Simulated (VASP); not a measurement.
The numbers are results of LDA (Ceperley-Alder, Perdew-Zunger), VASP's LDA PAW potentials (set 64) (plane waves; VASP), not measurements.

A VASP calculation is set up with these files.

File KPOINTS:
```
kpoints
0
gamma
13 13 13
0 0 0
```

File POSCAR:
```
TaC
1
   -0.0000000000     2.2106966688     2.2106966688
    2.2106966688    -0.0000000000     2.2106966688
    2.2106966688     2.2106966688    -0.0000000000
Ta C
1 1
Direct
  0.0000000000   1.0000000000   0.0000000000
  0.5000000000   0.5000000000   0.5000000000
```

### INCAR
```
SYSTEM = TaC
PREC = Accurate
ENCUT = 520
EDIFF = 1E-6
NELM = 100
ALGO = Normal
LREAL = .FALSE.
LASPH = .TRUE.
ISMEAR = 1
SIGMA = 0.1
LMAXMIX = 6
LWAVE = .FALSE.
LCHARG = .FALSE.
IBRION = 2
ISIF = 3
NSW = 60
EDIFFG = -0.01
```

POTCAR, in this order: Ta_pv C (LDA.64 set). Program: vasp_std.

What VASP printed:

**OSZICAR**
```
       N       E                     dE             d eps       ncg     rms          rms(c)
DAV:   1     0.757886766986E+02    0.75789E+02   -0.83661E+03  1848   0.133E+03
DAV:   2    -0.246196492295E+02   -0.10041E+03   -0.96493E+02  2154   0.317E+02
DAV:   3    -0.277383689638E+02   -0.31187E+01   -0.30641E+01  2366   0.501E+01
DAV:   4    -0.277835220994E+02   -0.45153E-01   -0.45059E-01  2144   0.558E+00
DAV:   5    -0.277842191100E+02   -0.69701E-03   -0.69684E-03  2421   0.566E-01    0.261E+01
DAV:   6    -0.244054226370E+02    0.33788E+01   -0.16291E+01  2015   0.321E+01    0.101E+01
DAV:   7    -0.243283562452E+02    0.77066E-01   -0.34751E-01  2021   0.529E+00    0.601E+00
DAV:   8    -0.242954031570E+02    0.32953E-01   -0.69214E-02  1970   0.231E+00    0.344E-01
DAV:   9    -0.242941204349E+02    0.12827E-02   -0.85224E-03  2130   0.591E-01    0.148E-01
DAV:  10    -0.242939350446E+02    0.18539E-03   -0.11198E-03  2111   0.340E-01    0.286E-02
DAV:  11    -0.242939208494E+02    0.14195E-04   -0.68299E-05  2097   0.801E-02    0.135E-02
DAV:  12    -0.242939209593E+02   -0.10994E-06   -0.22017E-06  1815   0.172E-02
   1 F= -.24293921E+02 E0= -.24293781E+02  d E =-.242939E+02
```

### OUTCAR
```
------------------------ aborting loop because EDIFF is reached ----------------------------------------
  FORCE on cell =-STRESS in cart. coord.  units (eV):
  Direction    XX          YY          ZZ          XY          YZ          ZX
  --------------------------------------------------------------------------------------
  Total       -0.0008948     -0.0008948     -0.0008948     -0.0000000     -0.0000000      0.0000000
  in kB       -0.0663476     -0.0663476     -0.0663476     -0.0000000     -0.0000000      0.0000000
  external PRESSURE =      -0.0663476 kB  Pullay stress =       0.0000000 kB
  volume of cell :       21.61
      direct lattice vectors                 reciprocal lattice vectors
     0.000000000  2.210696669  2.210696669    -0.226173046  0.226173046  0.226173046
     2.210696669  0.000000000  2.210696669     0.226173046 -0.226173046  0.226173046
     2.210696669  2.210696669  0.000000000     0.226173046  0.226173046 -0.226173046
  FREE ENERGIE OF THE ION-ELECTRON SYSTEM (eV)
  ---------------------------------------------------
  free  energy   TOTEN  =       -24.2939209593 eV

  energy  without entropy=      -24.2934996686  energy(sigma->0) =      -24.29378053

 reached required accuracy - stopping structural energy minimisation
```
(Selected blocks of OUTCAR.)

The compound is TaC in the rock salt structure. It was relaxed first. The start is the result of an earlier pass. The electron count is odd and the run is not spin-polarised, which forces a metal.
